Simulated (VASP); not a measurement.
# TiOs (Imma) in VASP: a series of runs

Runs on TiOs. Level: PBEsol. Tasks: single point, relaxation of volume and atoms at fixed shape.

Everything below comes from runs of VASP 6.6.1. Logs are shortened: lines on timing, memory, paths and dates and some standing lists are left out, and cuts for length are marked.

**1. The cell of the first run**

Symmetry: Imma, No. 74, orthorhombic system. Conventional cell: a = 5.499 Å, b = 7.777 Å, c = 5.499 Å, α = 90.00°, β = 90.00°, γ = 90.00°. Within 3.6 Å of Os (site symmetry 2/m) lie 4 Os at 2.75 Å and 8 Ti at 2.75 Å. Within 3.6 Å of Os (site symmetry 2/m) lie 6 Os at 2.75 Å and 6 Ti at 2.75 Å. Within 3.6 Å of Ti (site symmetry 2/m) lie 8 Os at 2.75 Å and 4 Ti at 2.75 Å. Within 3.6 Å of Ti (site symmetry 2/m) lie 6 Os at 2.75 Å and 6 Ti at 2.75 Å.

**2. Single point, PBEsol**

Contents of INCAR:

```
SYSTEM = TiOs
  ALGO = Normal
  EDIFF = 1E-6
  ENCUT = 600
  GGA = PS
  GGA_COMPAT = .FALSE.
  ISIF = 2
  ISMEAR = -1
  LASPH = .TRUE.
  LCHARG = .FALSE.
  LREAL = .FALSE.
  LWAVE = .FALSE.
  NBANDS = 50
  NELM = 120
  PREC = Accurate
  SIGMA = 0.05
```

Contents of KPOINTS:

```
k-points
0
G
  4 4 4
  0 0 0
```

Contents of POSCAR:

```
TiOs
1.0
    0.0000000000      3.8883196452      3.8883196452
    3.8883196452      0.0000000000      3.8883196452
    3.8883196452      3.8883196452      0.0000000000
Os Ti
4 4
Direct
    0.0000000000      0.0000000000      0.0000000000
    0.0000000000      0.0000000000      0.5000000000
    0.0000000000      0.5000000000      0.5000000000
    0.5000000000      0.5000000000      0.5000000000
    0.0000000000      0.5000000000      0.0000000000
    0.5000000000      0.0000000000      0.0000000000
    0.5000000000      0.0000000000      0.5000000000
    0.5000000000      0.5000000000      0.0000000000
```

Potentials or basis: VASP PAW PBE potentials, release 64 (Os, Ti_sv).

The run is started by

```console
cat potpaw_PBE.64/Os/POTCAR potpaw_PBE.64/Ti_sv/POTCAR > POTCAR
mpirun -np 1 vasp_std > vasp.out
```

OUTCAR:

```text
SYSTEM = TiOs
   EDIFF = 1E-6
   ENCUT = 600
   GGA = PS
   ISIF = 2
   ISMEAR = -1
   LASPH = .TRUE.
   LREAL = .FALSE.
   NELM = 120
   PREC = Accurate

 ion  position               nearest neighbor table
   1  0.000  0.000  0.000-   2 2.75   5 2.75   6 2.75   2 2.75   3 2.75   7 2.75   3 2.75   5 2.75
                             8 2.75   6 2.75   7 2.75   8 2.75
   2  0.000  0.000  0.500-   1 2.75   3 2.75   7 2.75   1 2.75   5 2.75   6 2.75   3 2.75   4 2.75
                             5 2.75   4 2.75   6 2.75   7 2.75
   3  0.000  0.500  0.500-   2 2.75   4 2.75   5 2.75   1 2.75   5 2.75   8 2.75   1 2.75   2 2.75
                             7 2.75   4 2.75   7 2.75   8 2.75
   4  0.500  0.500  0.500-   3 2.75   7 2.75   8 2.75   5 2.75   6 2.75   8 2.75   2 2.75   6 2.75
                             7 2.75   2 2.75   3 2.75   5 2.75
   5  0.000  0.500  0.000-   1 2.75   3 2.75   8 2.75   2 2.75   3 2.75   4 2.75   1 2.75   2 2.75
                             6 2.75   4 2.75   6 2.75   8 2.75
   6  0.500  0.000  0.000-   1 2.75   7 2.75   8 2.75   2 2.75   4 2.75   7 2.75   4 2.75   5 2.75
                             8 2.75   1 2.75   2 2.75   5 2.75
   7  0.500  0.000  0.500-   2 2.75   4 2.75   6 2.75   1 2.75   6 2.75   8 2.75   3 2.75   4 2.75
                             8 2.75   1 2.75   2 2.75   3 2.75
   8  0.500  0.500  0.000-   4 2.75   5 2.75   6 2.75   3 2.75   4 2.75   7 2.75   1 2.75   6 2.75
                             7 2.75   1 2.75   3 2.75   5 2.75

  LATTYP: Found a face centered cubic cell.
 ALAT       =     7.7766392904

  Lattice vectors:

 A1 = (   0.0000000000,   3.8883196452,   3.8883196452)
 A2 = (   3.8883196452,   0.0000000000,   3.8883196452)
 A3 = (   3.8883196452,   3.8883196452,   0.0000000000)

Analysis of symmetry for initial positions (statically):
=====================================================================
 Subroutine PRICEL returns:
 Original cell was already a primitive cell.

 Routine SETGRP: Setting up the symmetry group for a
 face centered cubic supercell.

 Subroutine GETGRP returns: Found  8 space group operations
 (whereof  4 operations were pure point group operations)
 out of a pool of 48 trial point group operations.

The static configuration has the point symmetry C_2h.
 The point group associated with its full space group is D_2h.

Analysis of symmetry for dynamics (positions and initial velocities):
=====================================================================
 Subroutine PRICEL returns:
 Original cell was already a primitive cell.

 Routine SETGRP: Setting up the symmetry group for a
 face centered cubic supercell.

 Subroutine GETGRP returns: Found  8 space group operations
 (whereof  4 operations were pure point group operations)
 out of a pool of 48 trial point group operations.

The dynamic configuration has the point symmetry C_2h.
 The point group associated with its full space group is D_2h.

 Subroutine INISYM returns: Found  8 space group operations
 (whereof  4 operations are pure point group operations),
 and found     1 'primitive' translations

----------------------------------------------------------------------------------------

                                     Primitive cell

  volume of cell :     117.5752

  direct lattice vectors                    reciprocal lattice vectors
     0.000000000  3.888319645  3.888319645    -0.128590251  0.128590251  0.128590251
     3.888319645  0.000000000  3.888319645     0.128590251 -0.128590251  0.128590251
     3.888319645  3.888319645  0.000000000     0.128590251  0.128590251 -0.128590251

  length of vectors
     5.498914377  5.498914377  5.498914377     0.222724848  0.222724848  0.222724848

  position of ions in fractional coordinates (direct lattice)
     0.000000000  0.000000000  0.000000000
     0.000000000  0.000000000  0.500000000
     0.000000000  0.500000000  0.500000000
     0.500000000  0.500000000  0.500000000
     0.000000000  0.500000000  0.000000000
     0.500000000  0.000000000  0.000000000
     0.500000000  0.000000000  0.500000000
     0.500000000  0.500000000  0.000000000

  ion indices of the primitive-cell ions
   primitive index   ion index
                 1           1
                 2           2
                 3           3
                 4           4
                 5           5
                 6           6
                 7           7
                 8           8

----------------------------------------------------------------------------------------

 KPOINTS: k-points

Automatic generation of k-mesh.
 Grid dimensions read from file:
 generate k-points for:    4    4    4

 Generating k-lattice:

  Cartesian coordinates                     Fractional coordinates (reciprocal lattice)
    -0.032147563  0.032147563  0.032147563     0.250000000  0.000000000  0.000000000
     0.032147563 -0.032147563  0.032147563     0.000000000  0.250000000  0.000000000
     0.032147563  0.032147563 -0.032147563     0.000000000  0.000000000  0.250000000

  Length of vectors
     0.055681212  0.055681212  0.055681212

  Shift w.r.t. Gamma in fractional coordinates (k-lattice)
     0.000000000  0.000000000  0.000000000

 Subroutine IBZKPT returns following result:
 ===========================================

 Found     18 irreducible k-points:

 Following reciprocal coordinates:
            Coordinates               Weight
  0.000000  0.000000  0.000000      1.000000
  0.250000  0.000000  0.000000      4.000000
  0.000000  0.250000  0.000000      4.000000
  0.500000  0.000000  0.000000      2.000000
  0.000000  0.500000  0.000000      2.000000
  0.250000  0.250000  0.000000      4.000000
[... 10 lines left out ...]
 -0.250000  0.500000  0.250000      2.000000
  0.250000 -0.250000  0.500000      4.000000
   k-points           NKPTS =     18   k-points in BZ     NKDIM =     18   number of bands    NBANDS=     50
   number of dos      NEDOS =    301   number of ions     NIONS =      8
   total plane-waves  NPLWV = 110592
   dimension x,y,z NGX =    48 NGY =   48 NGZ =   48
   dimension x,y,z NGXF=    96 NGYF=   96 NGZF=   96
   ions per type =               4   4
   NGX,Y,Z   is equivalent  to a cutoff of  14.51, 14.51, 14.51 a.u.
   NGXF,Y,Z  is equivalent  to a cutoff of  29.02, 29.02, 29.02 a.u.
 SYSTEM =  TiOs
   PREC   = accura    normal or accurate (medium, high low for compatibility)
   ISTART =      0    job   : 0-new  1-cont  2-samecut
   ICHARG =      2    charge: 1-file 2-atom 10-const
   ISPIN  =      1    spin polarized calculation?
   LNONCOLLINEAR =      F non collinear calculations
   LSORBIT =      F    spin-orbit coupling
   LASPH  =      T    aspherical Exc in radial PAW
   ENCUT  =  600.0 eV  44.10 Ry    6.64 a.u.  10.98 10.98 10.98*2*pi/ulx,y,z
   NELM   =    120;   NELMIN=  2; NELMDL= -5     # of ELM steps
   EDIFF  = 0.1E-05   stopping-criterion for ELM
   LREAL  =      F    real-space projection
   EDIFFG = 0.1E-04   stopping-criterion for IOM
   NSW    =      0    number of steps for IOM
   IBRION =     -1    ionic relax: 0-MD 1-quasi-New 2-CG
   NFREE  =      0    steps in history (QN), initial steepest desc. (CG)
   ISIF   =      2    stress and relaxation
   ISYM   =      2    0-nonsym 1-usesym 2-fastsym
   POTIM  = 0.5000    time-step for ionic-motion
   TEBEG  =    0.0;   TEEND  =   0.0 temperature during run
   PSTRESS=    0.0 pullay stress
   NELECT =      80.0000    total number of electrons
   NUPDOWN=      -1.0000    fix difference up-down
   EMIN   =  10.00;   EMAX   =-10.00  energy-range for DOS
   EFERMI =   0.00;   METHOD = LEGACY
   ISMEAR =    -1;   SIGMA  =   0.05  broadening in eV -4-tet -1-fermi 0-gaus
   EFERMI_NEDOS =   21; number of points for ismear=-14 and -15
   IALGO  =     38    algorithm
   IMIX   =      4    mixing-type and parameters
     AMIX     =   0.40;   BMIX     =  1.00
     AMIX_MAG =   1.60;   BMIX_MAG =  1.00
  volume/ion in A,a.u.               =      14.70        99.18
  Fermi-wavevector in a.u.,A,eV,Ry     =   1.439902  2.721020 28.209192  2.073317
  Thomas-Fermi vector in A             =   2.558706
   LORBIT       =      0    0 simple, 1 ext, 2 COOP (PROOUT), +10 PAW based schemes
   GGA     = PS    functional components
   LHFCALC =     F    Hartree Fock is set to
   AEXX    =    0.0000 exact exchange contribution
   IVDW    =     0    specifies the selected vdW correction
   LEPSILON=     F    determine dielectric tensor
   LRPA    =     F    only Hartree local field effects (RPA)
 non-spin polarized calculation
  energy-cutoff  :      600.00
  volume of cell :      117.58
 maximum number of plane-waves:      3940
 NGX is ok and might be reduce to    48
   NGX = 21   NGY = 21   NGZ = 21

 number of electron      80.0000007 magnetization

 Free energy of the ion-electron system (eV)
  ---------------------------------------------------
  ext. energy  EPLUGINS =         0.00000000
  ---------------------------------------------------
  free energy    TOTEN  =       -83.69570517 eV

  energy without entropy =      -83.61846218  energy(sigma->0) =      -83.65708367

 E-fermi :   9.0176     XC(G=0): -13.1698

 val. band max:        9.0089210828   @ k =   0.0000   0.0000   0.0000
 cond. band min:       9.0274389281   @ k =   0.5000   0.0000   0.0000
 fundamental gap:      0.0185178453
 Fermi energy:         9.0176333534

 k-point     1 :       0.0000    0.0000    0.0000
  band No.  band energies     occupation
      1     -47.3847      2.00000
      2     -47.2659      2.00000
      3     -47.2504      2.00000
      4     -47.2137      2.00000
      5     -24.2152      2.00000
      6     -24.0758      2.00000
[... 42 lines left out ...]
     49      12.2324      0.00000
     50      12.3800      0.00000

 k-point     2 :       0.2500    0.0000    0.0000
  band No.  band energies     occupation
      1     -47.3740      2.00000
      2     -47.2661      2.00000
      3     -47.2501      2.00000
      4     -47.2231      2.00000
      5     -24.1867      2.00000
      6     -24.0148      2.00000
[... 840 lines left out ...]
 k-point    18 :       0.2500   -0.2500    0.5000
  band No.  band energies     occupation
      1     -47.3316      2.00000
      2     -47.2827      2.00000
      3     -47.2664      2.00000
      4     -47.2314      2.00000
      5     -23.9870      2.00000
      6     -23.9276      2.00000
[... 42 lines left out ...]
     49      10.8540      0.00000
     50      10.9967      0.00000

------------------------ aborting loop because EDIFF is reached ----------------------------------------

  FORCE on cell =-STRESS in cart. coord.  units (eV):
  Direction    XX          YY          ZZ          XY          YZ          ZX
  --------------------------------------------------------------------------------------
  -------------------------------------------------------------------------------------
  Total       -1.3623652      2.6783145     -1.3623652     -0.0000000      0.0000000      2.6238616
  in kB      -18.5647128     36.4969260    -18.5647128     -0.0000000      0.0000000     35.7549051
  external PRESSURE =      -0.2108332 kB  Pullay stress =       0.0000000 kB

 VOLUME and BASIS-vectors are now :
 -----------------------------------------------------------------------------
  energy-cutoff  :      600.00
  volume of cell :      117.58
      direct lattice vectors                 reciprocal lattice vectors
     0.000000000  3.888319645  3.888319645    -0.128590251  0.128590251  0.128590251
     3.888319645  0.000000000  3.888319645     0.128590251 -0.128590251  0.128590251
     3.888319645  3.888319645  0.000000000     0.128590251  0.128590251 -0.128590251

 POSITION                                       TOTAL-FORCE (eV/Angst)
 -----------------------------------------------------------------------------------
      0.00000      0.00000      0.00000        -0.000000     -0.000000     -0.000000
      1.94416      1.94416      0.00000         0.000000     -0.000000     -0.000000
      3.88832      1.94416      1.94416        -0.000000     -0.000000     -0.000000
      3.88832      3.88832      3.88832        -0.000000     -0.000000     -0.000000
      1.94416      0.00000      1.94416        -0.000000      0.000000     -0.000000
      0.00000      1.94416      1.94416         0.000000      0.000000      0.000000
      1.94416      3.88832      1.94416        -0.000000     -0.000000     -0.000000
      1.94416      1.94416      3.88832         0.000000     -0.000000      0.000000
 -----------------------------------------------------------------------------------
    total drift:                                0.000000      0.000000      0.000000

  FREE ENERGIE OF THE ION-ELECTRON SYSTEM (eV)
  ---------------------------------------------------
  free  energy   TOTEN  =       -83.6957051694 eV

  energy  without entropy=      -83.6184621788  energy(sigma->0) =      -83.65708367
```

Wall time 3.1 min (1 thread of Intel Xeon Platinum 8488C (Sapphire Rapids), shared host); peak memory 0.36 GiB.

What came out:

```
Free energy            : -83.6957 eV
Pressure               : 0.0 GPa
Band gap on the k mesh : zero (bands 40 and 41 overlap by 1.00 eV)
```

Levels at points of the mesh, in eV from the Fermi level:
| k point | band 38 | band 39 | band 40 | band 41 | band 42 | band 43 |
| --- | --- | --- | --- | --- | --- | --- |
| (0.00, 0.00, 0.00) | 0.36 | 0.48 | 0.67 | 0.68 | 0.77 | 1.78 |
| (0.50, 0.00, 0.00) | -0.10 | -0.05 | 0.01 | 0.03 | 0.21 | 0.31 |
| (0.00, 0.50, 0.00) | -0.16 | 0.07 | 0.07 | 0.14 | 0.14 | 0.23 |
| (0.50, 0.50, 0.00) | -0.72 | -0.71 | -0.58 | 0.11 | 0.17 | 0.24 |
| (0.50, 0.00, 0.50) | -0.93 | -0.72 | -0.71 | -0.07 | 0.04 | 0.40 |

Caveat: the PAW data sets were made with another functional, which shifts forces and pressure a little; spin-orbit coupling is left out, which moves the levels of the heavy elements.

**3. Relaxation of volume and atoms at fixed shape, PBEsol**

This run uses another cell than the first one, of 15.70 Å³/atom.

Contents of INCAR:

```
SYSTEM = TiOs
PREC = Accurate
ENCUT = 600
EDIFF = 1E-7
ISMEAR = -1
SIGMA = 0.05
LREAL = .FALSE.
LASPH = .TRUE.
NELM = 120
ALGO = Normal
ISIF = 8
LWAVE = .FALSE.
LCHARG = .FALSE.
GGA = PS
IBRION = 2
NSW = 80
EDIFFG = -0.02
GGA_COMPAT = .FALSE.
NELMIN = 4
```

Contents of KPOINTS:

```
Automatic mesh
0
G
  4 4 4
  0 0 0
```

POSCAR, as its differences from that of step 2:

```diff
@@ -2,5 +2,5 @@
 1.0
-    0.0000000000      3.8883196452      3.8883196452
-    3.8883196452      0.0000000000      3.8883196452
-    3.8883196452      3.8883196452      0.0000000000
+    0.0000000000      3.9750000000      3.9750000000
+    3.9750000000      0.0000000000      3.9750000000
+    3.9750000000      3.9750000000      0.0000000000
 Os Ti
```

Potentials or basis: VASP PAW PBE potentials, release 64 (Os, Ti_sv).

The run is started by

```console
cat potpaw_PBE.64/Os/POTCAR potpaw_PBE.64/Ti_sv/POTCAR > POTCAR
mpirun -np 1 vasp_std > vasp.out
```

Run time: 12 min. Hardware: 1 thread of Intel Xeon Platinum 8488C (Sapphire Rapids), shared host; peak memory 0.42 GiB.

It converged, with:

```yaml
Free_energy: -83.6983 eV
Relaxed_volume: 14.70 Å³/atom
Relaxed_cell: a = 5.500 Å, b = 5.500 Å, c = 5.500 Å, α = 60.00°, β = 60.00°, γ = 60.00°
Space_group_after_relaxing_to_0.1_Å: Imma (No. 74)
Energy_gained_by_relaxing: 48.3 meV/atom
Ionic_steps: 4
Pressure_after_relaxing: -0.2 GPa
Band_gap_on_the_k_mesh: zero (bands 40 and 41 overlap by 1.00 eV)
```

Stress tensor (GPa, compression positive):
```
-1.99  0.00  3.57
 0.00  3.51  0.00
 3.57  0.00 -1.99
```

Step by step:
```csv
step,energy change (eV),largest force (eV/Å),pressure (GPa),volume (Å³)
1,0.0000,0.0000,-14.48,125.61
2,1.8451,0.0000,50.74,101.54
3,-0.3849,0.0000,-0.88,117.98
4,-0.3860,0.0000,-0.15,117.64
```

Final structure:
```yaml
crystal:
  lattice:
    - [0.00000, 3.88901, 3.88901]
    - [3.88901, 0.00000, 3.88901]
    - [3.88901, 3.88901, 0.00000]
  atoms:
    - { symbol: Os, position: [0.00000, 0.00000, 0.00000] }
    - { symbol: Os, position: [0.00000, 0.00000, 0.50000] }
    - { symbol: Os, position: [0.00000, 0.50000, 0.50000] }
    - { symbol: Os, position: [0.50000, 0.50000, 0.50000] }
    - { symbol: Ti, position: [0.00000, 0.50000, 0.00000] }
    - { symbol: Ti, position: [0.50000, 0.00000, 0.00000] }
    - { symbol: Ti, position: [0.50000, 0.00000, 0.50000] }
    - { symbol: Ti, position: [0.50000, 0.50000, 0.00000] }
```

Levels at points of the mesh, in eV from the Fermi level:
```tsv
k point	band 38	band 39	band 40	band 41	band 42	band 43
(0.00, 0.00, 0.00)	0.36	0.48	0.67	0.68	0.77	1.78
(0.50, 0.00, 0.00)	-0.10	-0.05	0.01	0.03	0.21	0.31
(0.00, 0.50, 0.00)	-0.16	0.07	0.07	0.14	0.14	0.23
(0.50, 0.50, 0.00)	-0.72	-0.71	-0.57	0.11	0.17	0.24
(0.50, 0.00, 0.50)	-0.93	-0.72	-0.70	-0.07	0.04	0.40
```

Caveat: the PAW data sets were made with another functional, which shifts forces and pressure a little; spin-orbit coupling is left out, which moves the levels of the heavy elements.
